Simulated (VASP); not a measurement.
Calculation: PBEsol GGA, VASP's PBE PAW potentials (set 64) (plane waves; VASP).

Input for VASP

### POSCAR
```
SnO
1
    3.3198416848     0.0000000000     0.0000000000
    0.0000000000     5.7017713884     0.0000000000
    0.0000000000     0.0000000000     3.8135198283
Sn O
2 2
Direct
  0.0000000000   0.2356161829   0.5457284447
  0.5000000000   0.7643838171   0.0457284447
  0.0000000000   0.8820118993   0.7042715553
  0.5000000000   0.1179881007   0.2042715553
```

### KPOINTS
```
Automatic mesh
0
Gamma
8 5 7
0 0 0
```

**INCAR**
```
SIGMA = 0.01   # width (eV)
LCALCPOL = .True.
DIPOL = 0.123 0.137 0.151
PREC = Accurate
LASPH = .True.
ISIF = 2   # forces and stress, cell fixed
NELM = 100   # most electronic steps
ALGO = Normal
SYSTEM = SnO
ISMEAR = 0   # Gaussian
LREAL = .False.   # projection in real space or not
LWAVE = .False.
EDIFF = 1E-7   # SCF stop (eV)
GGA = PS   # PBEsol
LMAXMIX = 4   # l cut-off of mixed one-centre charges
LCHARG = .False.
ENCUT = 520   # plane-wave cut-off (eV)
```

POTCAR, in this order: Sn_d O (PBE.64 set). Program: vasp_std.

What VASP printed:

**OSZICAR**
```
       N       E                     dE             d eps       ncg     rms          rms(c)
DAV:   1     0.415684367164E+03    0.41568E+03   -0.21214E+04  2928   0.254E+03
DAV:   2     0.324715487583E+02   -0.38321E+03   -0.37614E+03  3088   0.583E+02
DAV:   3    -0.249439995308E+02   -0.57416E+02   -0.56760E+02  3568   0.200E+02
DAV:   4    -0.271072394635E+02   -0.21632E+01   -0.21614E+01  3152   0.440E+01
DAV:   5    -0.271726225099E+02   -0.65383E-01   -0.65371E-01  3768   0.771E+00    0.109E+01
DAV:   6    -0.239131935772E+02    0.32594E+01   -0.23486E+01  4728   0.533E+01    0.501E+00
DAV:   7    -0.238249805201E+02    0.88213E-01   -0.22593E+00  3344   0.991E+00    0.258E+00
DAV:   8    -0.238058078449E+02    0.19173E-01   -0.58268E-01  4000   0.538E+00    0.985E-01
DAV:   9    -0.237825679155E+02    0.23240E-01   -0.14618E-01  4656   0.368E+00    0.238E-01
DAV:  10    -0.237846499508E+02   -0.20820E-02   -0.19721E-02  4224   0.128E+00    0.221E-01
DAV:  11    -0.237835023117E+02    0.11476E-02   -0.59906E-03  4528   0.706E-01    0.232E-02
DAV:  12    -0.237835645566E+02   -0.62245E-04   -0.65049E-04  3008   0.164E-01    0.354E-02
DAV:  13    -0.237835581191E+02    0.64376E-05   -0.23541E-05  4704   0.492E-02    0.218E-02
DAV:  14    -0.237835552685E+02    0.28506E-05   -0.44615E-06  4080   0.141E-02    0.128E-02
DAV:  15    -0.237835533523E+02    0.19163E-05   -0.57122E-06  3568   0.210E-02    0.148E-03
DAV:  16    -0.237835534802E+02   -0.12789E-06   -0.27386E-07  3056   0.389E-03    0.891E-04
DAV:  17    -0.237835535403E+02   -0.60148E-07   -0.70297E-09  1608   0.947E-04
   1 F= -.23783554E+02 E0= -.23783554E+02  d E =-.137027E-37
```

**OUTCAR**
```
------------------------ aborting loop because EDIFF is reached ----------------------------------------
  FORCE on cell =-STRESS in cart. coord.  units (eV):
  Direction    XX          YY          ZZ          XY          YZ          ZX
  --------------------------------------------------------------------------------------
  Total       -1.1132310      0.1182541     -1.3371306      0.0000000      0.0000000      0.0000000
  in kB      -24.7082893      2.6246637    -29.6777670      0.0000000      0.0000000      0.0000000
  external PRESSURE =     -17.2537975 kB  Pullay stress =       0.0000000 kB
  volume of cell :       72.19
      direct lattice vectors                 reciprocal lattice vectors
     3.319841685  0.000000000  0.000000000     0.301219183  0.000000000  0.000000000
     0.000000000  5.701771388  0.000000000     0.000000000  0.175384092  0.000000000
     0.000000000  0.000000000  3.813519828     0.000000000  0.000000000  0.262224938
 POSITION                                       TOTAL-FORCE (eV/Angst)
 -----------------------------------------------------------------------------------
      0.00000      1.34343      2.08115         0.000000     -0.190988     -0.430910
      1.65992      4.35834      0.17439         0.000000      0.190988     -0.430910
      0.00000      5.02903      2.68575         0.000000     -0.382136      0.430910
      1.65992      0.67274      0.77899         0.000000      0.382136      0.430910
 -----------------------------------------------------------------------------------
    total drift:                                0.000000      0.000000      0.000098
  FREE ENERGIE OF THE ION-ELECTRON SYSTEM (eV)
  ---------------------------------------------------
  free  energy   TOTEN  =       -23.7835535403 eV

  energy  without entropy=      -23.7835535403  energy(sigma->0) =      -23.78355354

            Ionic dipole moment: p[ion]=(    16.86480   -31.24571     6.45116 ) |e| Angst

 Total electronic dipole moment: p[elc]=(    -0.00000    -0.00000    -2.87566 ) |e| Angst
```
(Selected blocks of OUTCAR.)

File OUTCAR:
```
 val. band max:        5.7655846689   @ k =   0.0000   0.0000   0.0000

 cond. band min:       6.9376319788   @ k =   0.3750   0.4000   0.0000


 Fermi energy:         5.8529751157

 k-point     1 :       0.0000    0.0000    0.0000
  band No.  band energies     occupation
      1     -15.3049      2.00000
      2     -15.0018      2.00000
      3     -14.9677      2.00000
      4     -14.8874      2.00000
      5     -14.8688      2.00000
      6     -14.8605      2.00000
      7     -14.8105      2.00000
      8     -14.8017      2.00000
      9     -14.7460      2.00000
     10     -14.7381      2.00000
     11     -13.0741      2.00000
     12     -11.0226      2.00000
     13      -1.6380      2.00000
     14      -0.3848      2.00000
     15       1.4426      2.00000
     16       1.9463      2.00000
     17       1.9581      2.00000
     18       3.4113      2.00000
     19       3.6246      2.00000
     20       5.7656      2.00000
     21       9.0856      0.00000
     22       9.5267      0.00000
     23      12.2010      0.00000
     24      12.4205      0.00000

 k-point     2 :       0.1250    0.0000    0.0000
  band No.  band energies     occupation
      1     -15.2945      2.00000
      2     -14.9783      2.00000
      3     -14.9553      2.00000
      4     -14.9384      2.00000
      5     -14.8696      2.00000
      6     -14.8621      2.00000
      7     -14.8108      2.00000
      8     -14.8028      2.00000
      9     -14.7615      2.00000
     10     -14.7463      2.00000
     11     -12.9253      2.00000
     12     -11.0240      2.00000
     13      -1.6509      2.00000
     14      -0.3009      2.00000
     15       1.2112      2.00000
     16       1.7650      2.00000
     17       2.1099      2.00000
     18       3.4740      2.00000
     19       3.6195      2.00000
     20       5.7304      2.00000
     21       9.2855      0.00000
     22       9.7337      0.00000
     23      11.8441      0.00000
     24      11.9750      0.00000
...
```

Without a dispersion term in the relaxation, distances and binding between the weakly bound layers, chains or molecules are unreliable, and so is what depends on them. Unless said otherwise, spin-orbit coupling is left out, though it shifts the bands of the heavy elements here.

The structure comes from a computed database's SnO entry (Pmn2_1); how it stands against other phases isn't given here. It was relaxed first, which changed the volume by -10 %. The atoms were then moved a fraction 0.15 of the way towards a centrosymmetric structure, as one point on a polarization path, so this isn't the relaxed geometry and the forces on the atoms are large.
